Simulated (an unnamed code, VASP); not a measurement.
## InSbCl2 (honeycomb InSb sheet capped with Cl on both sides): VASP beside the unnamed code

One calculation is typed for both programs; each brings its own data sets. How far apart do they land? Of the first pair: The structure shown is the start of the unnamed-code relaxation below; VASP solves that cell, so the two are compared at the walk's first step.

Method: plane waves, with VASP 6.6.1 beside it; PBE, in the unnamed code.

## Step 1: The starting structure

The cell holds 4 atoms: 1 In, 1 Sb and 2 Cl. Cell: a = 4.888 Å, b = 4.888 Å, c = 18.450 Å, α = 90.0°, β = 90.0°, γ = 120.0°. As first built, before any earlier steps moved the atoms or strained the cell (in the runner's words): own sheet built from covalent radii; start for a relaxation. Vacuum lies along c.

## Step 2: unnamed code: relaxation, PBE

The unnamed code runs on its default PAW (the set named soft_2) files.

The two programs are compared at the cell with which this relaxation starts, whose forces are those of its first step.

The input, input.yaml:

```yaml
crystal:
  lattice:
    - [4.8883018708, 0.0, 0.0]
    - [-2.4441509354, 4.2333936015, 0.0]
    - [0.0, 0.0, 18.45]
  atoms:
    - { symbol: In, position: [0.3333333333, 0.6666666667, 0.5197448624] }
    - { symbol: Sb, position: [0.6666666667, 0.3333333333, 0.4802743287] }
    - { symbol: Cl, position: [0.3333333333, 0.6666666667, 0.6481693741] }
    - { symbol: Cl, position: [0.6666666667, 0.3333333333, 0.3518114348] }
kpoints:
  mp_grid: { grid: [6, 6, 1] }
scf:
  occupations: { method: fermi_dirac, width: 0.05 }
  max_iter: 100
hamiltonian:
  xc: pbe
relax:
  adjacent_minimum: "off"
  f_tol: 0.01
  max_steps: 60
  cell: { fix: [c, alpha, beta] }
```

Launch:

```sh
dft run input.yaml --threads 4 --pin off --max-ram 10240MiB --backend cpu --events-out ev --progress --plain --runs-dir out
```

Numbers of over 12 decimals in the logs are rounded to 6 here.

The program printed:

```text
Engine: dft, x86_64-unknown-linux-gnu
Pseudopotentials: kind: paw
Pseudopotential: In, paw, valence charge 13, recommended cutoff 420 eV (normal), In.paw
Pseudopotential: Sb, paw, valence charge 15, recommended cutoff 420 eV (normal), Sb.paw
Pseudopotential: Cl, paw, valence charge 7, recommended cutoff 420 eV (normal), Cl.paw
Functional definition: PBE
  parameter kappa = 0.804
  parameter beta = 0.066725
  exchange = pbe_x(kappa = kappa, mu = beta*pi^2/3)
  correlation = pbe_c(beta = beta)
Crystal: 4 atoms, lattice volume = 381.806 Å³
Basis set: ecut = 420 eV, 7459 PW (Γ), exchange–correlation on 72×72×250 points (8 copies of the dense FFT grid, shifted against one another)
Bands: 26, of which v1, the nominal top of the filled ones, is band 21 counted from 1 (20 counted from 0)
Symmetry: 6 space group operations
Space group: P3m1 (ITA 156), of the structure as read, at distance tolerance 7.3e-5 Å
k-points: 7 of 36 (time reversal used)
Non-local potential: In, projectors of the file, l = 0: 2, l = 1: 2, l = 2: 2, l = 3: 2
Non-local potential: Sb, projectors of the file, l = 0: 2, l = 1: 2, l = 2: 2, l = 3: 2
Non-local potential: Cl, projectors of the file, l = 0: 2, l = 1: 2, l = 2: 2
PAW form: soft (Blöchl's): semilocal exchange-correlation on the pseudo side does not see the compensation charge
PAW one-centre angular grid: In, 590 points (default); XC on 64 Gauss nodes
PAW one-centre angular grid: Sb, 590 points (default); XC on 64 Gauss nodes
PAW one-centre angular grid: Cl, 110 points (default); XC on 64 Gauss nodes
Initial density: superposition of atomic densities (neutral atoms: chi_scale 0, normalization atom), corrected by the library's trained network
Initial wavefunctions: pseudopotential atomic-orbital guess
Functional: x = pbe(κ = 0.804, μ = 0.219515), c = pbe(β = 0.066725)
SCF iter   1: F=—  HF=-14243.548050 eV  |F-HF|=—  |Δ(HF+E_count)|=         —  Δρ=2.53e-3  dr2=1.19e-1  ethr=1.77e-3  ⟨swp⟩=8.3  Hψ=1048  notcnv=0
preconditioner: auto → LDOS  [insulator: Δε(μ)=0.137 eV  Ē_g=11.914 eV  σ=0.050 eV  W_gap=0.57  n_scr=52 (ndim 8)  ℏωp=10.8 eV  f_vac=0.620  D(μ)=0.52/eV (n_scr^D=2)  ε∞_Penn≈1.8  β→1.0]
SCF iter   2: F=—  HF=-14243.543842 eV  |F-HF|=—  |Δ(HF+E_count)|=   4.21e-3  Δρ=3.19e-3  dr2=8.58e-2  ethr=2.82e-4  ⟨swp⟩=3.3  Hψ=352  notcnv=0  defer=5
SCF iter   3: F=—  HF=-14243.519050 eV  |F-HF|=—  |Δ(HF+E_count)|=   2.48e-2  Δρ=4.94e-4  dr2=9.39e-4  ethr=2.04e-4  ⟨swp⟩=3.0  Hψ=303  notcnv=0  defer=5
SCF iter   4: F=—  HF=-14243.518983 eV  |F-HF|=—  |Δ(HF+E_count)|=   6.73e-5  Δρ=1.33e-4  dr2=9.56e-5  ethr=2.24e-6  ⟨swp⟩=2.0  Hψ=290  notcnv=0  defer=5
SCF iter   5: F=—  HF=-14243.518903 eV  |F-HF|=—  |Δ(HF+E_count)|=   8.02e-5  Δρ=4.46e-5  dr2=1.38e-5  ethr=2.28e-7  ⟨swp⟩=2.0  Hψ=330  notcnv=0  defer=5
SCF iter   6: F=—  HF=-14243.518903 eV  |F-HF|=—  |Δ(HF+E_count)|=   1.05e-7  Δρ=1.27e-5  dr2=7.95e-7  ethr=3.29e-8  ⟨swp⟩=2.0  Hψ=325  notcnv=0  defer=5
SCF iter   7: F=-14243.518903 eV  HF=-14243.518903 eV  |F-HF|=1.98e-7  |Δ(HF+E_count)|=   5.91e-7  Δρ=4.52e-6  dr2=5.92e-8  ethr=2.38e-10  ⟨swp⟩=6.0  Hψ=727  notcnv=0
SCF 1 converged in 7 iterations: F = -14243.518903 eV  dr2 = 5.92e-8
  greatest PAW one-centre occupation: 0.996 electrons in one spin orbital (limit 2), on the Sb atom at site 1 (counted from 0), in its partial waves of l = 2
relax step   1: F+E_penalty+E_count = -14243.51890341 eV  Δ(F+E_penalty+E_count) = +0.000e0 eV  max|allowed force component| = 1.711e-2 eV/Å  Δτ_max = 0.0000 Å  P = -0.031 GPa  Ω = 381.806 Å³  fix = [c, alpha, beta]  reactions: c -0.021 GPa  (7 SCF iters, dr2 threshold 1.00e-7 eV, accepted)
[...]
relax step   2: F+E_penalty+E_count = -14243.51904086 eV  Δ(F+E_penalty+E_count) = -1.375e-4 eV  max|allowed force component| = 1.893e-2 eV/Å  Δτ_max = 0.0083 Å  P = -0.031 GPa  Ω = 380.604 Å³  energy of the carried Pulay correction = +5.332e-5 eV  fix = [c, alpha, beta]  reactions: c -0.033 GPa  (6 SCF iters, dr2 threshold 1.83e-8 eV, accepted)
[...]
relax step   3: F+E_penalty+E_count = -14243.51925546 eV  Δ(F+E_penalty+E_count) = -2.146e-4 eV  max|allowed force component| = 1.073e-2 eV/Å  Δτ_max = 0.0045 Å  P = +0.000 GPa  Ω = 379.868 Å³  energy of the carried Pulay correction = +8.599e-5 eV  fix = [c, alpha, beta]  reactions: c +0.010 GPa  (5 SCF iters, dr2 threshold 2.24e-8 eV, accepted)
[...]
relax step   4: F+E_penalty+E_count = -14243.51926975 eV  Δ(F+E_penalty+E_count) = -1.429e-5 eV  max|allowed force component| = 1.172e-3 eV/Å  Δτ_max = 0.0004 Å  P = -0.001 GPa  Ω = 379.712 Å³  energy of the carried Pulay correction = +9.293e-5 eV  fix = [c, alpha, beta]  reactions: c -0.001 GPa  (4 SCF iters, dr2 threshold 7.20e-9 eV, accepted)
[...]
relax step   5: F+E_penalty+E_count = -14243.51917951 eV  Δ(F+E_penalty+E_count) = +9.024e-5 eV  max|allowed force component| = 1.232e-3 eV/Å  Δτ_max = 0.0000 Å  P = -0.001 GPa  Ω = 379.712 Å³  fix = [c, alpha, beta]  reactions: c -0.001 GPa  stress off target by 1.05e-3 GPa on what of the cell is left free  SCF on the basis re-selected at this cell (its energy is not comparable with the rows above)  (6 SCF iters)
basis re-selected at this cell: Δ(F+E_penalty+E_count) = +9.024e-5 eV, ΔP = +0.000 GPa vs the last step (what re-selecting the basis moved, of the pressure what is left beyond the Pulay correction that the steps carried, after the strain that the cell walked since its last selection, with what the two solves' SCF thresholds leave and, on support functions, any second-order correction that the steps lacked; it is no m [...]
SCF converged after 6 iterations
Free energy (F): -14243.519180 eV
Harris-Foulkes:  -14243.519180 eV  (|F-HF|=1.27e-11)
Internal energy: -14243.516009 eV  (E = F + TS)
E sigma→0 (E₀):  -14243.517594 eV
Entropy (-TS):   -0.003170 eV (-0.793 meV/atom)
Fermi energy:    -2.927144 eV
--- Per-component energies (eV) ---
  E_band       = -668.682928
  E_kinetic    = 768.712733
  E_local      = -15592.660528  (includes V_loc(G=0)·N_el)
  E_nonlocal   = 787.400401
  E_hartree    = 7298.615282
  E_xc         = -565.385915
  E_vxc        = -435.945518  (∫ρ·V_xc dr)
  E_paw        = -10049.889824  (= ΣΔE_a)
  E_vpaw       = -793.420819  (= ΣTr[D̂ρ^β])
  E_aug_tail   = 0.000205  (compensation charges beyond the density's cutoff)
  E_ewald      = 3109.691636
  E_smearing   = -0.003170  (= −TS)
  E_closure    = 0.000000  (closes the sum)
  Σ components = -14243.519180   (vs F -14243.519180, Δ=0.00e0)
--- Forces (eV/Å), atoms counted from 1 ---
  atom   1  In    -0.00000000    -0.00000000    -0.00098755
  atom   2  Sb     0.00000000     0.00000000     0.00064871
  atom   3  Cl    -0.00000000    -0.00000000     0.00123199
  atom   4  Cl    -0.00000000    -0.00000000    -0.00089350
  max |Σ_I F_I| component: 3.53e-7 eV/Å
--- Stress (GPa, compression-positive) ---
       -0.001050       0.000000       0.000000
        0.000000      -0.001050      -0.000000
        0.000000      -0.000000      -0.000582
  P = ⅓ Tr σ = -0.0009 GPa (-0.009 kbar)
--- Relaxed structure (4 steps of the walk, 4 accepted, 1 SCFs on fresh bases) ---
  F+E_penalty+E_count = -14243.51917951 eV   max|allowed force component| = 1.232e-3 eV/Å   (the final SCF, on the basis selected at the relaxed cell)
  cell:  # Å, volume = 379.7123 Å³
    - [4.874879, 0.0, 0]
    - [-2.437440, 4.221769, 0]
    - [0, 0, 18.45]
  atoms:
    - { symbol: In, position: [0.333333, 0.666667, 0.519986] }
    - { symbol: Sb, position: [0.666667, 0.333333, 0.480033] }
    - { symbol: Cl, position: [0.333333, 0.666667, 0.648331] }
    - { symbol: Cl, position: [0.666667, 0.333333, 0.351650] }
```

It took 2.8 s on 4 threads of AMD EPYC 9R45 (Zen 5), shared host; peak memory 0.72 GiB.

## Step 3: VASP: single point, PBE, start cell, pair 1

The same cell, functional, mesh and smearing now go to VASP, with its own data sets.

Lines of VASP's logs that name or quote its potential files are left out.

The input, INCAR:

```
SYSTEM = InSbCl2
PREC = Accurate
ENCUT = 400
EDIFF = 1E-06
NELM = 120
ISMEAR = -1
SIGMA = 0.05
LREAL = .FALSE.
ALGO = Normal
GGA = PE
NBANDS = 22
LORBIT = 11
LWAVE = .FALSE.
LCHARG = .FALSE.
ISIF = 2
LASPH = .TRUE.
GGA_COMPAT = .FALSE.
EFERMI = MIDGAP
```

The input, POSCAR:

```
InSbCl2
1.0
    4.8883020000      0.0000000000      0.0000000000
   -2.4441510000      4.2333940000      0.0000000000
    0.0000000000      0.0000000000     18.4500000000
In Sb Cl
1 1 2
Direct
    0.3333332546      0.6666665092      0.5197448780
    0.6666666273      0.3333332546      0.4802743089
    0.3333332546      0.6666665092      0.6481693767
    0.6666666273      0.3333332546      0.3518114363
```

The input, KPOINTS:

```
Automatic mesh
0
Gamma
6 6 1
0 0 0
```

The projector-augmented-wave data sets are In_d, Sb and Cl (PBE family, release 64).

Launch:

```sh
mpirun -np 1 vasp_std
```

The program printed:

```text
[banner, memory and clock lines left out]
running    1 mpi-ranks, on    1 nodes
 distrk:  each k-point on    1 cores,    1 groups
 distr:  one band on    1 cores,    1 groups

 POSCAR found type information on POSCAR InSbCl
 POSCAR found :  3 types and       4 ions
 LDA part: xc-table for (Slater+PW92), standard interpolation
 POSCAR, INCAR and KPOINTS ok, starting setup
 FFT: planning ... GRIDC
 FFT: planning ... GRID_SOFT
 FFT: planning ... GRID
 WAVECAR not read
 entering main loop
       N       E                     dE             d eps       ncg     rms          rms(c)
DAV:   1     0.232312756265E+03    0.23231E+03   -0.10323E+04   348   0.893E+02
DAV:   2     0.209291883976E+02   -0.21138E+03   -0.20335E+03   436   0.230E+02
DAV:   3    -0.119586776059E+02   -0.32888E+02   -0.32441E+02   364   0.981E+01
DAV:   4    -0.132907812608E+02   -0.13321E+01   -0.13270E+01   396   0.283E+01
DAV:   5    -0.133365361741E+02   -0.45755E-01   -0.45743E-01   408   0.426E+00    0.721E+00
DAV:   6    -0.126464100833E+02    0.69013E+00   -0.90785E-01   498   0.114E+01    0.497E+00
DAV:   7    -0.125629568324E+02    0.83453E-01   -0.58354E-01   436   0.901E+00    0.170E+00
DAV:   8    -0.125585299953E+02    0.44268E-02   -0.15835E-01   466   0.409E+00    0.703E-01
DAV:   9    -0.125583189517E+02    0.21104E-03   -0.14909E-02   380   0.881E-01    0.403E-01
DAV:  10    -0.125581545847E+02    0.16437E-03   -0.37085E-03   466   0.875E-01    0.202E-01
DAV:  11    -0.125597894564E+02   -0.16349E-02   -0.29276E-03   422   0.335E-01    0.704E-02
DAV:  12    -0.125603738241E+02   -0.58437E-03   -0.17241E-04   468   0.791E-02    0.534E-02
DAV:  13    -0.125611426455E+02   -0.76882E-03   -0.25886E-04   356   0.127E-01    0.433E-02
DAV:  14    -0.125614556001E+02   -0.31295E-03   -0.85055E-05   480   0.682E-02    0.171E-02
DAV:  15    -0.125616676009E+02   -0.21200E-03   -0.24887E-05   418   0.346E-02    0.965E-03
DAV:  16    -0.125619270212E+02   -0.25942E-03   -0.57277E-05   338   0.278E-02    0.501E-03
DAV:  17    -0.125619568765E+02   -0.29855E-04   -0.40379E-06   346   0.807E-03    0.462E-03
DAV:  18    -0.125619710699E+02   -0.14193E-04   -0.96539E-07   280   0.473E-03    0.284E-03
DAV:  19    -0.125619843613E+02   -0.13291E-04   -0.29769E-06   288   0.553E-03    0.162E-03
DAV:  20    -0.125619862822E+02   -0.19209E-05   -0.18291E-07   274   0.243E-03    0.128E-03
DAV:  21    -0.125619882256E+02   -0.19434E-05   -0.42244E-07   246   0.299E-03    0.668E-04
DAV:  22    -0.125619883133E+02   -0.87701E-07   -0.64370E-08   274   0.227E-03
   1 F= -.12561988E+02 E0= -.12560184E+02  d E =-.360856E-02
```

(Part 1 of 2 ends here.)

[Lines on the potential files, build, host, timing and source positions are cut from VASP's logs without a mark.]

[Logs are printed without paths, hosts, clocks, repeated set-up lines and the standing remarks that a program may print on its own settings, such as how far it seeks lower states.]

[Hosts, paths, dates, database ids (printed as entryN), source tags and the programs' standing remarks are cut or masked in the printed files.]

[VASP runs that did not converge can be left out without a line of their own.]
